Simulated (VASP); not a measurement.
These are PBE GGA, VASP's PBE PAW potentials (set 64) (plane waves; VASP 6.6.1) values and carry that method's errors.

The input files of a VASP run:

### INCAR
```
SYSTEM = Sn
PREC = Accurate
ENCUT = 480
EDIFF = 1E-7
NELM = 100
ALGO = Normal
LREAL = .FALSE.
LASPH = .TRUE.
ISMEAR = 1
SIGMA = 0.1
GGA = PE
LMAXMIX = 4
LWAVE = .FALSE.
LCHARG = .FALSE.
ISIF = 2
```

**KPOINTS**
```
Automatic mesh
0
gamma
 10 10 10
```

**POSCAR**
```
Sn
1.0
  0.0000000000   3.3262222738   3.3262222738
  3.3262222738   0.0000000000   3.3262222738
  3.3262222738   3.3262222738   0.0000000000
Sn
2
Cart
  0.0000000000   0.0000000000   0.0000000000
  1.6381111372   1.6631111369   1.6631111369
```

POTCAR, in this order: Sn_d (PBE.64 set). Program: vasp_std.

Output of the run:

OSZICAR:
```
       N       E                     dE             d eps       ncg     rms          rms(c)
DAV:   1     0.200045841098E+03    0.20005E+03   -0.14435E+04  6164   0.206E+03
DAV:   2     0.113505397921E+02   -0.18870E+03   -0.18669E+03  6170   0.421E+02
DAV:   3    -0.711054118459E+01   -0.18461E+02   -0.18334E+02  6896   0.142E+02
DAV:   4    -0.770901772391E+01   -0.59848E+00   -0.59737E+00  6946   0.279E+01
DAV:   5    -0.773260944113E+01   -0.23592E-01   -0.23591E-01  8260   0.516E+00    0.290E+00
DAV:   6    -0.770166672495E+01    0.30943E-01   -0.27443E-02  7346   0.235E+00    0.170E+00
DAV:   7    -0.768675360012E+01    0.14913E-01   -0.43469E-02  6452   0.243E+00    0.164E-01
DAV:   8    -0.768837637010E+01   -0.16228E-02   -0.50399E-03  6592   0.924E-01    0.581E-02
DAV:   9    -0.768881368581E+01   -0.43732E-03   -0.62219E-04  7612   0.159E-01    0.160E-02
DAV:  10    -0.768883087669E+01   -0.17191E-04   -0.41942E-05  7148   0.634E-02    0.561E-03
DAV:  11    -0.768883574607E+01   -0.48694E-05   -0.80499E-06  6372   0.189E-02    0.130E-03
DAV:  12    -0.768883586209E+01   -0.11602E-06   -0.16632E-07  5436   0.386E-03    0.494E-04
DAV:  13    -0.768883582230E+01    0.39793E-07   -0.61928E-08  4828   0.191E-03
   1 F= -.76888358E+01 E0= -.76887280E+01  d E =-.323343E-03
```

### OUTCAR
```
------------------------ aborting loop because EDIFF is reached ----------------------------------------
  FORCE on cell =-STRESS in cart. coord.  units (eV):
  Direction    XX          YY          ZZ          XY          YZ          ZX
  --------------------------------------------------------------------------------------
  Total        0.0201754      0.0164053      0.0164053      0.0000000      0.1903911      0.0000000
  in kB        0.4391868      0.3571165      0.3571165      0.0000000      4.1445119      0.0000000
  external PRESSURE =       0.3844733 kB  Pullay stress =       0.0000000 kB
  volume of cell :       73.60
      direct lattice vectors                 reciprocal lattice vectors
     0.000000000  3.326222274  3.326222274    -0.150320682  0.150320682  0.150320682
     3.326222274  0.000000000  3.326222274     0.150320682 -0.150320682  0.150320682
     3.326222274  3.326222274  0.000000000     0.150320682  0.150320682 -0.150320682
 POSITION                                       TOTAL-FORCE (eV/Angst)
 -----------------------------------------------------------------------------------
      0.00000      0.00000      0.00000        -0.145544      0.000000      0.000000
      1.63811      1.66311      1.66311         0.145544      0.000000      0.000000
 -----------------------------------------------------------------------------------
    total drift:                                0.000049      0.000000      0.000000
  FREE ENERGIE OF THE ION-ELECTRON SYSTEM (eV)
  ---------------------------------------------------
  free  energy   TOTEN  =        -7.6888358223 eV

  energy  without entropy=       -7.6885124790  energy(sigma->0) =       -7.68872804
```
(Selected blocks of OUTCAR.)

The compound is Sn in the diamond structure, grey tin, stable below 13 °C. This cell was strained or had an atom moved on purpose.
